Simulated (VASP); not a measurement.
Energy against volume of Cu$_{3}$Au (L1_2). Method: PBE GGA with D4 dispersion, VASP's PBE PAW potentials (set 64) (plane waves; VASP 6.6.1). Settings: 520 eV cut-off, 8×8×8 Γ-centred mesh, first-order Methfessel-Paxton smearing of 0.10 eV, potentials Cu Au.

```csv
V (Å³/atom),E (eV/atom)
12.235,-4.18384
12.626,-4.20453
13.016,-4.21116
13.407,-4.20608
```

### Question
Fit these four points and predict the energy of the run at 13.797 Å³/atom.

### Answer
A cubic in V^(−2/3), the third-order Birch-Murnaghan form, passes through the four points with V0 = 13.03 Å³/atom and B0 = 159 GPa, and gives -4.1912 eV/atom there. The run gave -4.1913 eV/atom, -0.0 meV/atom from the fit; all five points give B0 = 159 GPa.

The compound is Cu3Au in the L1_2 structure. It was relaxed first.
